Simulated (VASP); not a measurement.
Level of theory: RPBE GGA, VASP's PBE PAW potentials (set 64) (plane waves; VASP).

The input files of a VASP run:

KPOINTS:
```
Regular mesh
0
gamma
12 12 12
```

**INCAR**
```
SYSTEM = ZrN
PREC = Accurate
ENCUT = 520
EDIFF = 1E-6
NELM = 100
ALGO = Normal
LREAL = .FALSE.
LASPH = .TRUE.
ISMEAR = 1
SIGMA = 0.1
GGA = RP
LMAXMIX = 4
LWAVE = .FALSE.
LCHARG = .FALSE.
IBRION = 2
ISIF = 3
NSW = 60
EDIFFG = -0.01
```

POSCAR:
```
ZrN
1
    0.0000000000     2.3098092511     2.3098092511
    2.3098092511     0.0000000000     2.3098092511
    2.3098092511     2.3098092511    -0.0000000000
Zr N
1 1
Direct
  0.0000000000   0.0000000000   0.0000000000
  0.5000000000   0.5000000000   0.5000000000
```

POTCAR, in this order: Zr_sv N (PBE.64 set). Program: vasp_std.

Output of the run:

### OSZICAR
```
       N       E                     dE             d eps       ncg     rms          rms(c)
DAV:   1     0.129673170356E+03    0.12967E+03   -0.95010E+03  1728   0.140E+03
DAV:   2    -0.155212274316E+02   -0.14519E+03   -0.13884E+03  2012   0.366E+02
DAV:   3    -0.225527681656E+02   -0.70315E+01   -0.68766E+01  2416   0.768E+01
DAV:   4    -0.228212871344E+02   -0.26852E+00   -0.26837E+00  2348   0.138E+01
DAV:   5    -0.228258028035E+02   -0.45157E-02   -0.45153E-02  2360   0.167E+00    0.209E+01
DAV:   6    -0.194892748176E+02    0.33365E+01   -0.17487E+01  2096   0.332E+01    0.856E+00
DAV:   7    -0.194243517738E+02    0.64923E-01   -0.11247E+00  2260   0.857E+00    0.585E+00
DAV:   8    -0.194141501145E+02    0.10202E-01   -0.22185E-01  2040   0.430E+00    0.958E-01
DAV:   9    -0.194065470832E+02    0.76030E-02   -0.63677E-02  2224   0.161E+00    0.411E-01
DAV:  10    -0.194063530885E+02    0.19399E-03   -0.44125E-03  2032   0.746E-01    0.193E-01
DAV:  11    -0.194063440535E+02    0.90350E-05   -0.36786E-04  2004   0.212E-01    0.400E-02
DAV:  12    -0.194063401484E+02    0.39051E-05   -0.74658E-06  2316   0.289E-02    0.381E-03
DAV:  13    -0.194063403609E+02   -0.21258E-06   -0.27129E-07  1140   0.517E-03
   1 F= -.19406340E+02 E0= -.19406604E+02  d E =-.194063E+02
```

File OUTCAR:
```
------------------------ aborting loop because EDIFF is reached ----------------------------------------
  FORCE on cell =-STRESS in cart. coord.  units (eV):
  Direction    XX          YY          ZZ          XY          YZ          ZX
  --------------------------------------------------------------------------------------
  Total       -0.0070765     -0.0070765     -0.0070765      0.0000000      0.0000000     -0.0000000
  in kB       -0.4600145     -0.4600145     -0.4600145      0.0000000      0.0000000     -0.0000000
  external PRESSURE =      -0.4600145 kB  Pullay stress =       0.0000000 kB
  volume of cell :       24.65
      direct lattice vectors                 reciprocal lattice vectors
     0.000000000  2.309809251  2.309809251    -0.216468091  0.216468091  0.216468091
     2.309809251  0.000000000  2.309809251     0.216468091 -0.216468091  0.216468091
     2.309809251  2.309809251  0.000000000     0.216468091  0.216468091 -0.216468091
  FREE ENERGIE OF THE ION-ELECTRON SYSTEM (eV)
  ---------------------------------------------------
  free  energy   TOTEN  =       -19.4063403609 eV

  energy  without entropy=      -19.4071302427  energy(sigma->0) =      -19.40660365

 reached required accuracy - stopping structural energy minimisation
```
(Selected blocks of OUTCAR.)

The compound is ZrN in the rock salt structure. It was relaxed first. The start is the result of an earlier pass. The electron count is odd and the run is not spin-polarised, which forces a metal.
